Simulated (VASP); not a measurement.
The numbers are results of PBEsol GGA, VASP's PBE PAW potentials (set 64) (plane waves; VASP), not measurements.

The input files of a VASP run:

**POSCAR**
```
ZnSiP2
1
   -2.6806219510     2.6806219510     5.2149728911
    2.6806219510    -2.6806219510     5.2149728911
    2.6806219510     2.6806219510    -5.2149728911
Zn Si P
2 2 4
Direct
  1.0000000000   1.0000000000   1.0000000000
  0.7500000000   0.2500000000   0.5000000000
  0.5000000000   0.5000000000   1.0000000000
  0.2500000000   0.7500000000   0.5000000000
  0.8750000000   0.8599581875   0.4849581875
  0.1400418125   0.6250000000   0.0150418125
  0.3750000000   0.3900418125   0.5150418125
  0.6099581875   0.1250000000   0.9849581875
```

KPOINTS:
```
Automatic mesh
0
Gamma
6 6 6
0 0 0
```

### INCAR
```
# general
SYSTEM   =  ZnSiP2
PREC     =  Accurate
ENCUT    =  500
LREAL    =  .FALSE.
LASPH    =  .TRUE.

# electronic loop
EDIFF    =  1E-6
NELM     =  100
ALGO     =  Normal
LMAXMIX  =  4

# smearing
ISMEAR   =  0
SIGMA    =  0.05

# functional
GGA      =  PS

# ions
IBRION   =  2
NSW      =  40
ISIF     =  3
EDIFFG   =  -0.02

# output
LWAVE    =  .FALSE.
LCHARG   =  .FALSE.
```

POTCAR, in this order: Zn Si P (PBE.64 set). Program: vasp_std.

Output of the run:

**OUTCAR**
```
 ion  position               nearest neighbor table
   1  0.000  0.000  0.000-   7 2.35   6 2.35   8 2.35   5 2.35
   2  0.750  0.250  0.500-   6 2.35   5 2.35   7 2.35   8 2.35
   3  0.500  0.500  0.000-   5 2.25   6 2.25   7 2.25   8 2.25
   4  0.250  0.750  0.500-   5 2.25   6 2.25   7 2.25   8 2.25
   5  0.875  0.860  0.485-   3 2.25   4 2.25   1 2.35   2 2.35
   6  0.140  0.625  0.015-   3 2.25   4 2.25   1 2.35   2 2.35
   7  0.375  0.390  0.515-   3 2.25   4 2.25   2 2.35   1 2.35
   8  0.610  0.125  0.985-   3 2.25   4 2.25   2 2.35   1 2.35
  LATTYP: Found a body centered tetragonal cell.
 ALAT       =     5.3612439020
 C/A-ratio  =     1.9454339278
 Subroutine PRICEL returns:
 Original cell was already a primitive cell.
 Subroutine GETGRP returns: Found  8 space group operations
The static configuration has the point symmetry S_4 .
 The point group associated with its full space group is D_2d.
The dynamic configuration has the point symmetry S_4 .
 Subroutine INISYM returns: Found  8 space group operations
 Subroutine IBZKPT returns following result:
 Found     30 irreducible k-points:

 Following reciprocal coordinates:
            Coordinates               Weight
  0.000000  0.000000  0.000000      1.000000
  0.166667  0.000000 -0.000000      8.000000
  0.333333  0.000000 -0.000000      8.000000
  0.500000  0.000000  0.000000      4.000000
  0.166667  0.166667  0.000000      8.000000
  0.333333  0.166667  0.000000     16.000000
  0.500000  0.166667  0.000000     16.000000
 -0.333333  0.166667  0.000000     16.000000
 -0.166667  0.166667  0.000000      4.000000
  0.333333  0.333333 -0.000000      8.000000
  0.500000  0.333333 -0.000000     16.000000
 -0.333333  0.333333  0.000000      4.000000
  0.500000  0.500000  0.000000      2.000000
  0.166667  0.166667  0.166667      8.000000
  0.333333  0.166667  0.166667      8.000000
 -0.166667  0.166667  0.166667      4.000000
...
```

OSZICAR:
```
       N       E                     dE             d eps       ncg     rms          rms(c)
DAV:   1     0.319497345835E+03    0.31950E+03   -0.22565E+04  1860   0.169E+03
DAV:   2    -0.781087447148E+01   -0.32731E+03   -0.31799E+03  1972   0.361E+02
DAV:   3    -0.406780587251E+02   -0.32867E+02   -0.32482E+02  2226   0.115E+02
DAV:   4    -0.416639576188E+02   -0.98590E+00   -0.98255E+00  2240   0.201E+01
DAV:   5    -0.416868498142E+02   -0.22892E-01   -0.22884E-01  2329   0.307E+00    0.120E+01
DAV:   6    -0.403163090012E+02    0.13705E+01   -0.45127E+00  2493   0.601E+01    0.815E+00
DAV:   7    -0.402640944053E+02    0.52215E-01   -0.31495E+00  2056   0.120E+01    0.379E+00
DAV:   8    -0.402423761595E+02    0.21718E-01   -0.85342E-02  2768   0.276E+00    0.146E+00
DAV:   9    -0.402369279535E+02    0.54482E-02   -0.35822E-02  2401   0.304E+00    0.189E-01
DAV:  10    -0.402364299155E+02    0.49804E-03   -0.40980E-03  2926   0.102E+00    0.138E-01
DAV:  11    -0.402365192871E+02   -0.89372E-04   -0.75035E-04  2495   0.183E-01    0.669E-02
DAV:  12    -0.402365441992E+02   -0.24912E-04   -0.60768E-05  2280   0.460E-02    0.273E-02
DAV:  13    -0.402365493719E+02   -0.51727E-05   -0.71963E-05  3001   0.927E-02    0.149E-02
DAV:  14    -0.402365454549E+02    0.39170E-05   -0.15976E-05  2857   0.561E-02    0.984E-03
DAV:  15    -0.402365450995E+02    0.35539E-06   -0.23259E-06  1553   0.138E-02
   1 F= -.40236545E+02 E0= -.40236545E+02  d E =-.402365E+02
```

**OUTCAR**
```
------------------------ aborting loop because EDIFF is reached ----------------------------------------
  FORCE on cell =-STRESS in cart. coord.  units (eV):
  Direction    XX          YY          ZZ          XY          YZ          ZX
  --------------------------------------------------------------------------------------
  Total       -0.0573777     -0.0573777      0.1229741      0.0000000      0.0000000      0.0000000
  in kB       -0.6132971     -0.6132971      1.3144406      0.0000000      0.0000000      0.0000000
  external PRESSURE =       0.0292821 kB  Pullay stress =       0.0000000 kB
  volume of cell :      149.89
      direct lattice vectors                 reciprocal lattice vectors
    -2.680621951  2.680621951  5.214972891     0.000000000  0.186523877  0.095877775
     2.680621951 -2.680621951  5.214972891     0.186523877  0.000000000  0.095877775
     2.680621951  2.680621951 -5.214972891     0.186523877  0.186523877  0.000000000
 POSITION                                       TOTAL-FORCE (eV/Angst)
 -----------------------------------------------------------------------------------
      0.00000      0.00000      0.00000         0.000000     -0.000000      0.000000
     -0.00000      2.68062      2.60749         0.000000     -0.000000      0.000000
      0.00000      0.00000      5.21497         0.000000     -0.000000      0.000000
      2.68062     -0.00000      2.60749         0.000000     -0.000000     -0.000000
      1.25967      1.34031      6.51872         0.009569     -0.000000      0.000000
      1.34031     -1.25967      3.91123         0.000000     -0.009569      0.000000
      1.42095      1.34031      1.30374        -0.009569     -0.000000      0.000000
      1.34031      3.94029     -1.30374         0.000000      0.009569      0.000000
 -----------------------------------------------------------------------------------
    total drift:                                0.000011      0.000011      0.000004
  FREE ENERGIE OF THE ION-ELECTRON SYSTEM (eV)
  ---------------------------------------------------
  free  energy   TOTEN  =       -40.2365450995 eV

  energy  without entropy=      -40.2365450995  energy(sigma->0) =      -40.23654510

 reached required accuracy - stopping structural energy minimisation
```
(Selected blocks of OUTCAR.)

The compound is ZnSiP2 in the chalcopyrite structure. It was relaxed first.
